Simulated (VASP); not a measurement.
The input files of a VASP run:

**KPOINTS**
```
Automatic mesh
0
Gamma
7 7 5
0 0 0
```

**POSCAR**
```
NiTe
1
    3.9903400000     0.0000000000     0.0000000000
   -1.9951700000     3.4557360000     0.0000000000
    0.0000000000     0.0000000000     5.2935600000
Ni Te
2 2
Direct
  0.0000000000   0.0000000000   0.0000000000
  0.0000000000   0.0000000000   0.5000000000
  0.3333330000   0.6666670000   0.2500000000
  0.6666670000   0.3333330000   0.7500000000
```

INCAR:
```
SYSTEM = NiTe
PREC = Accurate
ENCUT = 400
EDIFF = 1E-6
NELM = 6
ALGO = Normal
LREAL = .FALSE.
LASPH = .TRUE.
ISMEAR = 1
SIGMA = 0.1
GGA = PE
LMAXMIX = 4
LWAVE = .FALSE.
LCHARG = .FALSE.
ISIF = 2
```

POTCAR, in this order: Ni Te (PBE.64 set). Program: vasp_std.

Output of the run:

File standard output:
```
 POSCAR found type information on POSCAR NiTe
 POSCAR found :  2 types and       4 ions
 Reading from existing POTCAR
 Reading from existing POTCAR
 LDA part: xc-table for (Slater+PW92), standard interpolation
 POSCAR, INCAR and KPOINTS ok, starting setup
 WAVECAR not read
 entering main loop
       N       E                     dE             d eps       ncg     rms          rms(c)
DAV:   1     0.172620913924E+03    0.17262E+03   -0.11699E+04   960   0.137E+03
DAV:   2    -0.746378612894E+01   -0.18008E+03   -0.17355E+03   964   0.303E+02
DAV:   3    -0.185048104012E+02   -0.11041E+02   -0.10571E+02  1128   0.877E+01
DAV:   4    -0.188857219833E+02   -0.38091E+00   -0.37900E+00  1092   0.161E+01
DAV:   5    -0.188998064946E+02   -0.14085E-01   -0.14081E-01  1228   0.317E+00    0.164E+01
DAV:   6    -0.203796845053E+02   -0.14799E+01   -0.20089E+01  1084   0.808E+01

 -----------------------------------------------------------------------------
|                                                                             |
|           W    W    AA    RRRRR   N    N  II  N    N   GGGG   !!!           |
|           W    W   A  A   R    R  NN   N  II  NN   N  G    G  !!!           |
|           W    W  A    A  R    R  N N  N  II  N N  N  G       !!!           |
|           W WW W  AAAAAA  RRRRR   N  N N  II  N  N N  G  GGG   !            |
|           WW  WW  A    A  R   R   N   NN  II  N   NN  G    G                |
|           W    W  A    A  R    R  N    N  II  N    N   GGGG   !!!           |
|                                                                             |
|     The electronic self-consistency was not achieved in the given           |
|     number of steps (NELM). The forces and other quantities evaluated       |
|     might not be reliable so examine the results carefully. If you find     |
|     spurious results, we suggest increasing NELM, if you were close to      |
|     convergence or switching to a different ALGO or adjusting the           |
|     density mixing parameters otherwise.                                    |
|                                                                             |
 -----------------------------------------------------------------------------

   1 F= -.20379685E+02 E0= -.20378557E+02  d E =-.338102E-02
```

### OUTCAR
```
------------------------ aborting loop EDIFF was not reached (unconverged)  ----------------------------
  FORCE on cell =-STRESS in cart. coord.  units (eV):
  Direction    XX          YY          ZZ          XY          YZ          ZX
  --------------------------------------------------------------------------------------
  Total      183.4200533    183.4200735    180.0157449      0.0000000      0.0000000      0.0000000
  in kB     4025.8639919   4025.8644352   3951.1432503      0.0000000      0.0000000      0.0000000
  external PRESSURE =    4000.9572258 kB  Pullay stress =       0.0000000 kB
  volume of cell :       73.00
      direct lattice vectors                 reciprocal lattice vectors
     3.990340000  0.000000000  0.000000000     0.250605212  0.144686978  0.000000000
    -1.995170000  3.455736000  0.000000000     0.000000000  0.289373957  0.000000000
     0.000000000  0.000000000  5.293560000     0.000000000  0.000000000  0.188908787
  FREE ENERGIE OF THE ION-ELECTRON SYSTEM (eV)
  ---------------------------------------------------
  free  energy   TOTEN  =       -20.3796845053 eV

  energy  without entropy=      -20.3763034836  energy(sigma->0) =      -20.37855750
```
(Selected blocks of OUTCAR.)

Problem. Read input and log: which fault does this run have?
A. a line-mode KPOINTS file was used for a self-consistent run
B. NELM is too small, so the electronic loop ends before EDIFF is met
C. the lattice vectors carry noise near SYMPREC
D. NSW = 0, so the ions never move

Solution. B, NELM is too small, so the electronic loop ends before EDIFF is met. Convergence was not reached. Against the sound run, the energy per atom (σ→0) decreases by 0.602 eV/atom; the pressure rises by 398.56 GPa.

To mend it, set NELM = 100.

The mended run (PBE GGA, plane waves, VASP's PBE PAW potentials (set 64)) converges, and its OSZICAR ends with
```
   1 F= -.17971964E+02 E0= -.17970684E+02  d E =-.384049E-02
```

The structure comes from a computed database's NiTe entry (P6_3/mmc); how it stands against other phases isn't given here. The cell was not relaxed at this level. The run is not spin-polarised, so no magnetic state was tried.
